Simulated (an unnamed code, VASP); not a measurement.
## AgSnCl2 in VASP and in the unnamed code

Contents of INCAR:

```
PREC = Accurate ; ENCUT = 600
EDIFF = 1E-7 ; ISMEAR = 0
SIGMA = 0.1 ; LREAL = False
LASPH = True ; NELM = 60
ALGO = Normal ; ISIF = 3
LWAVE = False ; LCHARG = False
GGA = PE ; IBRION = 2
NSW = 90 ; EDIFFG = -0.04
```

KPOINTS

```
Automatic mesh
0
Gamma
  6 6 4
```

File POSCAR:

```
AgSnCl2
1.0
    3.6058710800      0.0000000000      0.0000000000
   -1.8029355400      3.1227759500      0.0000000000
    0.0000000000      0.0000000000      5.8544067400
Ag Sn Cl
1 1 2
Direct
    0.0000000000      0.0000000000      0.5000000000
    0.0000000000      0.0000000000      0.0000000000
    0.6666666700      0.3333333300      0.2426012700
    0.3333333300      0.6666666700      0.7573987300
```

Input for the unnamed code:

```yaml
crystal:
  lattice:
    - [3.60587108, 0.0, 0.0]
    - [-1.80293554, 3.12277595, 0.0]
    - [0.0, 0.0, 5.85440674]
  atoms:
    - { symbol: Ag, position: [0.0, 0.0, 0.5] }
    - { symbol: Sn, position: [0.0, 0.0, 0.0] }
    - { symbol: Cl, position: [0.66666667, 0.33333333, 0.24260127] }
    - { symbol: Cl, position: [0.33333333, 0.66666667, 0.75739873] }
basis:
  ecutwfc: 420
kpoints:
  mp_grid: { grid: [6, 6, 4] }
hamiltonian:
  xc: pbe
scf:
  occupations: { method: gaussian, width: 0.1 }
  lower_state_search: "off"
output:
  forces: true
  stress: true
  eigenvalues: true
relax:
  adjacent_minimum: "off"
  f_tol: 0.04
  max_steps: 70
  cell: { stress_tol: 0.4 }
```

Alike in both runs: task relaxation of cell and atoms; functional PBE; k mesh 6 × 6 × 4; occupations gaussian, width 0.1 eV; no spin polarisation.

```csv
,VASP,unnamed code
version,VASP 6.6.1,unnamed code
potentials or method,"VASP PAW PBE potentials, release 64 (Ag, Sn_d, Cl)","scalar-relativistic, plane waves, PAW"
plane-wave cutoff (eV),600,420
valence electrons in the cell,39,47
```

```tsv
	VASP	unnamed code	unnamed code less VASP
gap on the k mesh at the Fermi level, each at its own relaxed structure (eV)	none	none	-
relaxed volume (Å³/atom)	27.42	23.89	-3.531
relaxed cell length with the largest relative difference (Å)	5.684	8.441	+2.7569
energy change over the relaxation (meV/atom)	-1226	-1260	-33.0
```

A gap of «none» marks a metal or a gap that the smearing closes. One of these differences is far larger than is usual between the two programs; its cause wasn't traced. The two sets of potentials don't hold the same shells in valence.

Caveats: the volume moved by over 15 % (VASP); an odd number of electrons without spin polarisation forces a metal; a magnetic or distorted state may lie lower.

How long it took:

- unnamed code: 52 s of wall time on 1 thread of an Arm Neoverse V2, started by `dft run input.yaml --threads 1 --pin off --max-ram 2560MiB --backend cpu --events-out ev --progress --plain --runs-dir out`.

Each time is that of a single run on a host shared with other jobs, which can slow it. The unnamed code's time covers its whole relaxation, of 16 steps. The unnamed code was a development build.
